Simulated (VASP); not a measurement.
All values below come from MS2 meta-GGA, VASP's PBE PAW potentials (set 64) (plane waves; VASP).

Input for VASP

### KPOINTS
```
Automatic mesh
0
Gamma
  5 5 5
```

### INCAR
```
# general
SYSTEM   =  BaZrO3
PREC     =  Accurate
ENCUT    =  520
LREAL    =  .False.
LASPH    =  .True.

# electronic loop
EDIFF    =  1E-7
NELM     =  100
ALGO     =  Normal
LMAXMIX  =  4
LMIXTAU  =  .True.

# smearing
ISMEAR   =  0
SIGMA    =  0.05

# functional
METAGGA  =  MS2

# ions
ISIF     =  2

# output
LWAVE    =  .False.
LCHARG   =  .False.
```

### POSCAR
```
BaZrO3
1.0
  4.2060412333   0.0000000000   0.0000000000
  0.0000000000   4.2060412333   0.0000000000
  0.0000000000   0.0000000000   4.2060412333
Ba Zr O
1 1 3
Cartesian
  0.0000000000   0.0000000000   0.0000000000
  2.1030206166   2.1030206166   2.1030206166
  2.1030206166   0.0000000000   2.1030206166
  0.0000000000   2.1030206166   2.1030206166
  2.1030206166   2.1030206166   0.0000000000
```

POTCAR, in this order: Ba_sv Zr_sv O (PBE.64 set). Program: vasp_std.

Output of the run:

### OSZICAR
```
       N       E                     dE             d eps       ncg     rms          rms(c)
DAV:   1     0.284945455753E+03    0.28495E+03   -0.21553E+04   480   0.156E+03
DAV:   2    -0.677711222246E+02   -0.35272E+03   -0.34747E+03   672   0.386E+02
DAV:   3    -0.982577685348E+02   -0.30487E+02   -0.30375E+02   904   0.916E+01
DAV:   4    -0.996434876224E+02   -0.13857E+01   -0.13801E+01   632   0.172E+01
DAV:   5    -0.996768336402E+02   -0.33346E-01   -0.29957E-01   568   0.224E+00    0.533E+01
DAV:   6    -0.453588361104E+02    0.54318E+02   -0.22905E+02   640   0.628E+01    0.236E+01
DAV:   7    -0.470731754741E+02   -0.17143E+01   -0.69609E+01   616   0.449E+01    0.162E+01
DAV:   8    -0.515703343847E+02   -0.44972E+01   -0.18219E+01   680   0.307E+01    0.138E+01
DAV:   9    -0.499434222829E+02    0.16269E+01   -0.16264E+01   776   0.158E+01    0.107E+01
DAV:  10    -0.421313795126E+02    0.78120E+01   -0.25398E+01   656   0.289E+01    0.344E+00
DAV:  11    -0.430174203874E+02   -0.88604E+00   -0.14892E+00   744   0.857E+00    0.352E+00
DAV:  12    -0.424375392656E+02    0.57988E+00   -0.92230E-01   528   0.770E+00    0.336E+00
DAV:  13    -0.427954151852E+02   -0.35788E+00   -0.19162E-01   568   0.385E+00    0.211E+00
DAV:  14    -0.429657148408E+02   -0.17030E+00   -0.78299E-01   760   0.365E+00    0.838E-01
DAV:  15    -0.429178062114E+02    0.47909E-01   -0.99207E-02   744   0.212E+00    0.863E-01
DAV:  16    -0.429632590764E+02   -0.45453E-01   -0.29981E-02   800   0.116E+00    0.115E+00
DAV:  17    -0.429593359863E+02    0.39231E-02   -0.51304E-03   576   0.765E-01    0.438E-01
DAV:  18    -0.429590581935E+02    0.27779E-03   -0.37973E-03   640   0.582E-01    0.166E-01
DAV:  19    -0.429590053278E+02    0.52866E-04   -0.29881E-04   680   0.128E-01    0.114E-01
DAV:  20    -0.429591150110E+02   -0.10968E-03   -0.17229E-04   656   0.124E-01    0.488E-02
DAV:  21    -0.429591104909E+02    0.45200E-05   -0.13300E-04   840   0.921E-02    0.378E-02
DAV:  22    -0.429591084060E+02    0.20849E-05   -0.49499E-05   688   0.565E-02    0.101E-02
DAV:  23    -0.429591179596E+02   -0.95536E-05   -0.70349E-06   648   0.230E-02    0.147E-02
DAV:  24    -0.429591236616E+02   -0.57020E-05   -0.52290E-06   752   0.130E-02    0.100E-02
DAV:  25    -0.429591235936E+02    0.68004E-07   -0.37378E-07   552   0.504E-03
   1 F= -.42959124E+02 E0= -.42959124E+02  d E =-.475691E-18
```

File OUTCAR:
```
------------------------ aborting loop because EDIFF is reached ----------------------------------------
  FORCE on cell =-STRESS in cart. coord.  units (eV):
  Direction    XX          YY          ZZ          XY          YZ          ZX
  --------------------------------------------------------------------------------------
  Total       -0.0069255     -0.0069255     -0.0069255     -0.0000000     -0.0000000     -0.0000000
  in kB       -0.1491214     -0.1491214     -0.1491214     -0.0000000     -0.0000000     -0.0000000
  external PRESSURE =      -0.1491214 kB  Pullay stress =       0.0000000 kB
  volume of cell :       74.41
      direct lattice vectors                 reciprocal lattice vectors
     4.206041233  0.000000000  0.000000000     0.237753256  0.000000000  0.000000000
     0.000000000  4.206041233  0.000000000     0.000000000  0.237753256  0.000000000
     0.000000000  0.000000000  4.206041233     0.000000000  0.000000000  0.237753256
 POSITION                                       TOTAL-FORCE (eV/Angst)
 -----------------------------------------------------------------------------------
      0.00000      0.00000      0.00000         0.000000      0.000000      0.000000
      2.10302      2.10302      2.10302         0.000000      0.000000      0.000000
      2.10302      0.00000      2.10302         0.000000      0.000000      0.000000
      0.00000      2.10302      2.10302         0.000000      0.000000      0.000000
      2.10302      2.10302      0.00000         0.000000      0.000000      0.000000
 -----------------------------------------------------------------------------------
    total drift:                                0.000000     -0.000000     -0.000000
  FREE ENERGIE OF THE ION-ELECTRON SYSTEM (eV)
  ---------------------------------------------------
  free  energy   TOTEN  =       -42.9591235936 eV

  energy  without entropy=      -42.9591235936  energy(sigma->0) =      -42.95912359
```
(Selected blocks of OUTCAR.)

### OUTCAR
```
 val. band max:        3.4230818160   @ k =   0.4000   0.4000   0.4000

 cond. band min:       6.9590867924   @ k =   0.0000   0.0000   0.0000


 Fermi energy:         3.7225503031

 k-point     1 :       0.0000    0.0000    0.0000
  band No.  band energies     occupation
      1     -44.8098      2.00000
      2     -22.3300      2.00000
      3     -22.3300      2.00000
      4     -22.3300      2.00000
      5     -22.1922      2.00000
      6     -14.0864      2.00000
      7     -13.8394      2.00000
      8     -13.8394      2.00000
      9      -7.2089      2.00000
     10      -7.2089      2.00000
     11      -7.2089      2.00000
     12       1.9898      2.00000
     13       1.9898      2.00000
     14       1.9898      2.00000
     15       2.5376      2.00000
     16       2.5376      2.00000
     17       2.5376      2.00000
     18       3.2428      2.00000
     19       3.2428      2.00000
     20       3.2428      2.00000
     21       6.9591      0.00000
     22       6.9591      0.00000
     23       6.9591      0.00000
     24       8.3892      0.00000

 k-point     2 :       0.2000    0.0000    0.0000
  band No.  band energies     occupation
      1     -44.8085      2.00000
      2     -22.4890      2.00000
      3     -22.3278      2.00000
      4     -22.3278      2.00000
      5     -22.1117      2.00000
      6     -14.1000      2.00000
      7     -13.8329      2.00000
      8     -13.5610      2.00000
      9      -7.1857      2.00000
     10      -7.1857      2.00000
     11      -7.1613      2.00000
     12       1.3373      2.00000
     13       1.8763      2.00000
     14       1.8763      2.00000
     15       2.2190      2.00000
     16       2.2190      2.00000
     17       2.2786      2.00000
     18       2.4611      2.00000
     19       3.1240      2.00000
     20       3.1240      2.00000
     21       7.0927      0.00000
     22       7.7815      0.00000
     23       7.7815      0.00000
     24       8.9917      0.00000
...
```

Unless said otherwise, spin-orbit coupling is left out, though it shifts the bands of the heavy elements here.

The compound is BaZrO3 in the cubic perovskite structure. It was relaxed first. The band edges in OUTCAR are those of the k-mesh, which misses the zone corner R (0.5, 0.5, 0.5), where the valence band peaks. The true gap is indirect, from R to Γ, and somewhat smaller than the mesh gives.
